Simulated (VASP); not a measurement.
All values below come from vdW-DF2, VASP's PBE PAW potentials (set 64) (plane waves; VASP 6.6.1).

A VASP calculation is set up with these files.

### KPOINTS
```
Automatic
0
Gamma
8 8 5
```

### POSCAR
```
MnSb
1
    2.1218315379    -3.6751201167    -0.0000000000
    2.1218315379     3.6751201167     0.0000000000
    0.0000000000     0.0000000000     5.8601336301
Mn Sb
2 2
Direct
  0.0000000000   0.0000000000   0.5000000000
  0.0000000000   0.0000000000   0.0000000000
  0.3333330000   0.6666670000   0.2500000000
  0.6666670000   0.3333330000   0.7500000000
```

**INCAR**
```
SYSTEM=MnSb
PREC=Accurate; ENCUT=520; LREAL=.FALSE.
LASPH=.TRUE.
EDIFF=1E-6; NELM=100; ALGO=Normal
LMAXMIX=4
ISMEAR=1; SIGMA=0.1
GGA=ML; LUSE_VDW=.TRUE.; AGGAC=0.0
ZAB_VDW=-1.8867
MAGMOM=2*-3.4 2*0.1
ISPIN=2
IBRION=2; NSW=60; ISIF=3
EDIFFG=-0.02
LWAVE=.FALSE.; LCHARG=.FALSE.; LORBIT=10
```

POTCAR, in this order: Mn_pv Sb (PBE.64 set). Program: vasp_std.

The run wrote:

File OSZICAR:
```
       N       E                     dE             d eps       ncg     rms          rms(c)
DAV:   1     0.308243542078E+03    0.30824E+03   -0.19288E+04  3480   0.140E+03
DAV:   2     0.188790579808E+01   -0.30636E+03   -0.29635E+03  3132   0.377E+02
DAV:   3    -0.139511104050E+02   -0.15839E+02   -0.15312E+02  3770   0.915E+01
DAV:   4    -0.143333348033E+02   -0.38222E+00   -0.37918E+00  3240   0.131E+01
DAV:   5    -0.143406077146E+02   -0.72729E-02   -0.72698E-02  3585   0.225E+00    0.126E+01
DAV:   6    -0.164258050836E+02   -0.20852E+01   -0.30068E+01  3207   0.519E+01    0.211E+01
DAV:   7    -0.128889880655E+02    0.35368E+01   -0.13375E+01  3095   0.384E+01    0.541E+00
DAV:   8    -0.130116493422E+02   -0.12266E+00   -0.73342E-01  3110   0.457E+00    0.267E+00
DAV:   9    -0.130061890855E+02    0.54603E-02   -0.16633E-01  3190   0.348E+00    0.108E+00
DAV:  10    -0.130115836883E+02   -0.53946E-02   -0.17635E-02  3151   0.837E-01    0.695E-01
DAV:  11    -0.130129324131E+02   -0.13487E-02   -0.17259E-03  3339   0.314E-01    0.374E-01
DAV:  12    -0.130134690109E+02   -0.53660E-03   -0.12605E-03  3374   0.311E-01    0.148E-01
DAV:  13    -0.130135022588E+02   -0.33248E-04   -0.24941E-04  3321   0.127E-01    0.830E-02
DAV:  14    -0.130135472762E+02   -0.45017E-04   -0.11108E-04  3084   0.957E-02    0.209E-02
DAV:  15    -0.130135451638E+02    0.21124E-05   -0.64758E-06  3086   0.200E-02    0.748E-03
DAV:  16    -0.130135451460E+02    0.17769E-07   -0.61944E-07  1568   0.617E-03
   1 F= -.13013545E+02 E0= -.13013248E+02  d E =-.130135E+02  mag=    -6.7992
       N       E                     dE             d eps       ncg     rms          rms(c)
DAV:   1    -0.130202156601E+02   -0.66705E-02   -0.12760E-01  3065   0.315E+00    0.676E-01
DAV:   2    -0.130206754211E+02   -0.45976E-03   -0.54137E-02  3212   0.259E+00    0.817E-01
DAV:   3    -0.130146680203E+02    0.60074E-02   -0.16868E-02  3177   0.151E+00    0.185E-01
DAV:   4    -0.130144572022E+02    0.21082E-03   -0.15839E-03  3381   0.223E-01    0.107E-01
DAV:   5    -0.130143443963E+02    0.11281E-03   -0.31634E-04  3407   0.173E-01    0.276E-02
DAV:   6    -0.130143415461E+02    0.28501E-05   -0.20701E-05  3098   0.335E-02    0.146E-02
DAV:   7    -0.130143421216E+02   -0.57547E-06   -0.32752E-06  2761   0.149E-02
   2 F= -.13014342E+02 E0= -.13014015E+02  d E =-.796976E-03  mag=    -6.8098
       N       E                     dE             d eps       ncg     rms          rms(c)
DAV:   1    -0.130372515760E+02   -0.22910E-01   -0.48354E-01  3064   0.613E+00    0.133E+00
DAV:   2    -0.130402030103E+02   -0.29514E-02   -0.21558E-01  3233   0.516E+00    0.162E+00
DAV:   3    -0.130159219982E+02    0.24281E-01   -0.67222E-02  3171   0.300E+00    0.364E-01
DAV:   4    -0.130151787306E+02    0.74327E-03   -0.63829E-03  3374   0.457E-01    0.213E-01
DAV:   5    -0.130147451740E+02    0.43356E-03   -0.12467E-03  3397   0.342E-01    0.554E-02
DAV:   6    -0.130147437510E+02    0.14230E-05   -0.82594E-05  3089   0.676E-02    0.292E-02
DAV:   7    -0.130147466441E+02   -0.28931E-05   -0.13059E-05  3320   0.299E-02    0.911E-03
DAV:   8    -0.130147469226E+02   -0.27853E-06   -0.12249E-06  1639   0.941E-03
   3 F= -.13014747E+02 E0= -.13014397E+02  d E =-.120178E-02  mag=    -6.8283
```

### OUTCAR
```
------------------------ aborting loop because EDIFF is reached ----------------------------------------
  FORCE on cell =-STRESS in cart. coord.  units (eV):
  Direction    XX          YY          ZZ          XY          YZ          ZX
  --------------------------------------------------------------------------------------
  Total       -0.0797498     -0.0797498     -0.0612202      0.0000000     -0.0000000     -0.0000000
  in kB       -1.3912666     -1.3912667     -1.0680106      0.0000000     -0.0000000     -0.0000000
  external PRESSURE =      -1.2835146 kB  Pullay stress =       0.0000000 kB
  volume of cell :       91.84
      direct lattice vectors                 reciprocal lattice vectors
     2.133865950 -3.695964332  0.000000000     0.234316500 -0.135282691 -0.000000000
     2.133865950  3.695964332 -0.000000000     0.234316500  0.135282691 -0.000000000
     0.000000000  0.000000000  5.822438015    -0.000000000  0.000000000  0.171749360
 POSITION                                       TOTAL-FORCE (eV/Angst)
 -----------------------------------------------------------------------------------
      0.00000      0.00000      2.91122        -0.000000      0.000000      0.000000
      0.00000      0.00000      0.00000        -0.000000      0.000000      0.000000
      2.13387      1.23199      1.45561        -0.000000     -0.000000     -0.000000
      2.13387     -1.23199      4.36683         0.000000      0.000000      0.000000
 -----------------------------------------------------------------------------------
    total drift:                               -0.000000     -0.000000      0.000000
  FREE ENERGIE OF THE ION-ELECTRON SYSTEM (eV)
  ---------------------------------------------------
  free  energy   TOTEN  =       -13.0147469226 eV

  energy  without entropy=      -13.0136985557  energy(sigma->0) =      -13.01439747

 total charge

# of ion       s       p       d       tot
------------------------------------------
    1        0.277   6.184   5.072  11.533
    2        0.277   6.184   5.072  11.533
    3        1.192   1.270   0.032   2.494
    4        1.192   1.270   0.032   2.494
--------------------------------------------------
tot          2.937  14.908  10.208  28.053

 magnetization (x)

# of ion       s       p       d       tot
------------------------------------------
    1       -0.042  -0.021  -3.362  -3.426
    2       -0.042  -0.021  -3.362  -3.426
    3       -0.020   0.137  -0.006   0.111
    4       -0.020   0.137  -0.006   0.111
--------------------------------------------------
tot         -0.125   0.232  -6.736  -6.629

 reached required accuracy - stopping structural energy minimisation
```
(Selected blocks of OUTCAR.)

CONTCAR:
```
MnSb
   1.00000000000000
     2.1338659501998483   -3.6959643317391384    0.0000000000000000
     2.1338659501998483    3.6959643317391384   -0.0000000000000000
     0.0000000000000000    0.0000000000000000    5.8224380145493413
  Mn              Sb
     2     2
Direct
     0.0000000000000000    0.0000000000000000    0.5000000000000000
     0.0000000000000000    0.0000000000000000    0.0000000000000000
     0.3333330000000032    0.6666669999999968    0.2500000000000000
     0.6666669999999968    0.3333330000000032    0.7500000000000000
```

The compound is MnSb in the NiAs type structure. This run relaxes it. Symmetry was kept, so distortions that lower it aren't found. The start is the result of an earlier pass.
